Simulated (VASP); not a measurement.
OSZICAR of a VASP run on Nb (bcc):

### OSZICAR
```
       N       E                     dE             d eps       ncg     rms          rms(c)
DAV:   1     0.928857594568E+02    0.92886E+02   -0.65934E+03 27928   0.107E+03
DAV:   2    -0.660693816975E+01   -0.99493E+02   -0.97031E+02 30238   0.381E+02
DAV:   3    -0.104421607579E+02   -0.38352E+01   -0.36751E+01 40284   0.624E+01
DAV:   4    -0.106250424902E+02   -0.18288E+00   -0.18118E+00 37484   0.126E+01
DAV:   5    -0.106334444245E+02   -0.84019E-02   -0.83977E-02 42872   0.202E+00    0.741E+00
DAV:   6    -0.102468890121E+02    0.38656E+00   -0.75762E-01 42338   0.112E+01    0.260E+00
DAV:   7    -0.102016141754E+02    0.45275E-01   -0.23022E-01 42890   0.601E+00    0.918E-01
DAV:   8    -0.102059685071E+02   -0.43543E-02   -0.10867E-02 31496   0.156E+00    0.635E-02
DAV:   9    -0.102059764039E+02   -0.78968E-05   -0.86105E-04 45678   0.322E-01    0.337E-02
DAV:  10    -0.102059862964E+02   -0.98925E-05   -0.22979E-05 31846   0.710E-02    0.128E-02
DAV:  11    -0.102059803464E+02    0.59500E-05   -0.31302E-06 30826   0.311E-02    0.255E-03
DAV:  12    -0.102059803464E+02   -0.25011E-11   -0.60377E-08 16144   0.377E-03
   1 F= -.10205980E+02 E0= -.10205803E+02  d E =-.531251E-03
```

Task: Which electronic solver shows in the log?

Result: It is blocked Davidson (ALGO = Normal, or the opening steps of other solvers). The INCAR had ALGO = Normal.

Task: Can the final energy be trusted as converged?

Result: The calculation finished and met its thresholds. It stopped with EDIFF = 1E-6, NELM = 100 (PBE GGA, plane waves, VASP's PBE PAW potentials (set 64)).

The compound is Nb in the bcc structure. The cell was not relaxed at this level, and its lattice is slightly strained from cubic to orthorhombic (Immm). The run is one of a series of settings (ISYM = 0 against the base run), some of them coarse on purpose.
